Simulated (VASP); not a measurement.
VASP runs on RuS (space group I4_1md) share one base input (PBE GGA, plane waves, VASP's PBE PAW potentials (set 64)) and change the settings named in each case.

**POSCAR**
```
RuS
1
   -1.4898300000     1.4898300000     5.0438290000
    1.4898300000    -1.4898300000     5.0438290000
    1.4898300000     1.4898300000    -5.0438290000
Ru S
2 2
Direct
  0.7500000000   0.7500000000   0.0000000000
  0.5000000000   0.0000000000   0.5000000000
  0.1660000000   0.1660000000   0.0000000000
  0.9160000000   0.4160000000   0.5000000000
```

File KPOINTS:
```
Regular mesh
0
gamma
 7 7 7
0 0 0
```

INCAR:
```
SYSTEM = RuS
PREC = Accurate
ENCUT = 300
EDIFF = 1E-6
NELM = 100
ALGO = Normal
LREAL = .FALSE.
LASPH = .TRUE.
ISMEAR = 0
SIGMA = 0.1
GGA = PE
LMAXMIX = 4
LWAVE = .FALSE.
LCHARG = .FALSE.
ISIF = 2
```

POTCAR, in this order: Ru_pv S (PBE.64 set). Program: vasp_std.

```csv
change,E(σ→0) (eV/atom),pressure (GPa),largest force (eV/Å),−TS (eV)
base run,-5.8220,81.01,0.263,-0.0161
GGA = PS,-6.6755,…,…,-0.0161
"GGA_COMPAT = .FALSE., LNONCOLLINEAR = .TRUE., LSORBIT = .TRUE., MAGMOM = 0.0 0.0 0.0 0.0 0.0 0.0 0.0 0.0 0.0 0.0 0.0 0.0, program vasp_ncl",-5.8893,81.26,0.267,-0.0159
KPOINTS 3×3×3 Γ-centred mesh,-5.9320,77.90,0.584,-0.0272
"LDAU = .TRUE., LDAUJ = 0 0, LDAUL = 2 -1, LDAUTYPE = 2, LDAUU = 8.0 0",-1.5961,…,…,…
```

What belongs in the gaps?

- LDAU = .TRUE., LDAUJ = 0 0, LDAUL = 2 -1, LDAUTYPE = 2, LDAUU = 8.0 0, pressure (GPa): 72.56
- LDAU = .TRUE., LDAUJ = 0 0, LDAUL = 2 -1, LDAUTYPE = 2, LDAUU = 8.0 0, largest force (eV/Å): 0.592
- LDAU = .TRUE., LDAUJ = 0 0, LDAUL = 2 -1, LDAUTYPE = 2, LDAUU = 8.0 0, −TS (eV): -0.0156
- GGA = PS, pressure (GPa): 70.87
- GGA = PS, largest force (eV/Å): 0.245

Energies of different potentials or functionals have different zeros.  At 300 eV the pressure can carry a Pulay error. The runs without spin–orbit coupling are not spin-polarised, and the one with it starts from zero moments. With U = 8 eV on Ru, a magnetic state, which was not tried, may lie lower.

Left out are runs that ran out of time, are held back, or changed the cell or the kind of run, fixed moments of cells without a moment, rows past the twelfth, gaps on odd meshes, pressures of charged cells and columns that move by less than the noise.

The structure was generated: RuS was put into an ordered model structure, which need not be its known phase. The cell was not relaxed at this level, forces remain on its atoms, its lattice was scaled by up to 2.5 %.
